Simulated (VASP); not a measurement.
A convergence study with VASP on KBr (space group no. 225 when undisturbed): one setting is varied, all else stays as given below, so the limit is that of these other settings. One atom is moved off its site, so that forces are finite.

```
CELL_PARAMETERS angstrom
      0.00000     3.28350     3.28350
      3.28350     0.00000     3.28350
      3.28350     3.28350     0.00000
ATOMIC_POSITIONS crystal
  K  0.00761 0.00761 0.99239
  Br 0.50000 0.50000 0.50000
```

The numbers are results of PBE GGA, VASP's PBE PAW potentials (set 64) (plane waves; VASP 6.6.1), not measurements. The tightest run used: 720 eV cut-off, 7×7×7 Γ-centred mesh, Fermi-Dirac smearing of 0.010 eV, potentials K_sv Br.

Gaps are read on the run's mesh, which can miss a band edge.

```json
[
 {"setting": "ENCUT = 105", "E (eV/atom)": "-1.8714", "pressure (GPa)": "-90.90", "gap on the mesh (eV)": "4.440", "plane waves": "180"},
 {"setting": "ENCUT = 120", "E (eV/atom)": "-2.5370", "pressure (GPa)": "-56.50", "gap on the mesh (eV)": "4.439", "plane waves": "218"},
 {"setting": "ENCUT = 135", "E (eV/atom)": "-2.9827", "pressure (GPa)": "-32.29", "gap on the mesh (eV)": "4.566", "plane waves": "262"},
 {"setting": "ENCUT = 150", "E (eV/atom)": "-3.0826", "pressure (GPa)": "-17.01", "gap on the mesh (eV)": "4.569", "plane waves": "307"},
 {"setting": "ENCUT = 165", "E (eV/atom)": "-3.1093", "pressure (GPa)": "-8.43", "gap on the mesh (eV)": "4.551", "plane waves": "348"},
 {"setting": "ENCUT = 180", "E (eV/atom)": "-3.1171", "pressure (GPa)": "-3.63", "gap on the mesh (eV)": "4.524", "plane waves": "394"},
 {"setting": "ENCUT = 210", "E (eV/atom)": "-3.1068", "pressure (GPa)": "0.03", "gap on the mesh (eV)": "4.479", "plane waves": "531"}
]
```

Task: These are the cheaper rows. Estimate the results at ENCUT = 720, and how far the last row shown lies from them.

Result: 
```csv
quantity,tightest run,last row shown is off by
E (eV/atom),-3.1037,-0.0031
pressure (GPa),1.05,-1.02
gap on the mesh (eV),4.475,0.004
```

Left out are rungs that failed or repeat a setting and relaxations that didn't move; long series are thinned to 24 rows.

The structure is a typed KBr crystal (space group no. 225). The cell was not relaxed at this level, it is distorted from the ideal structure.
